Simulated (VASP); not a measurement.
A run of VASP 6.6.1:

The input INCAR:

```
PREC = Accurate
ENCUT = 600
EDIFF = 1E-7
ISMEAR = 0
SIGMA = 0.03
LREAL = False
LASPH = True
NELM = 120
ALGO = Normal
ISIF = 3
LWAVE = False
LCHARG = False
METAGGA = R2SCAN
LMIXTAU = True
LUSE_VDW = True
IVDW_NL = 2
BPARAM = 11.95
CPARAM = 0.0093
IBRION = 2
NSW = 90
EDIFFG = -0.005
LATTICE_CONSTRAINTS = .TRUE. .TRUE. .FALSE.
KPAR = 2
```

KPOINTS

```
Automatic mesh
0
Gamma
  12 12 1
```

Contents of POSCAR:

```
WSeS                                    
1.0
    3.2377918649     -0.0000000000      0.0000000000
   -1.6188959325      2.8040100093      0.0000000000
    0.0000000000      0.0000000000     21.3211447300
  W               S               Se            
     1     1     1
Direct
     0.0000000000000000    0.0000000000000000    0.5026612600256093
     0.3333333300000021    0.6666666699999979    0.5744233985431308
     0.3333333300000021    0.6666666699999979    0.4229153414312600
```

Potentials or basis: VASP PAW PBE potentials, release 64 (W_sv, S, Se).

Run with:

```sh
$ cat potpaw_PBE.64/W_sv/POTCAR potpaw_PBE.64/S/POTCAR potpaw_PBE.64/Se/POTCAR > POTCAR
$ mpirun -np 2 vasp_std > vasp.out
```

Hardware: 2 MPI ranks on AMD EPYC 9R45 (Zen 5) (shared host).

Q: Estimate the wall time of this run.

A: Wall time 23 min on 2 MPI ranks on AMD EPYC 9R45 (Zen 5), on a shared host, peak memory 0.94 GiB a rank. Counts: scf iterations 88, k points 19, ion steps 3.
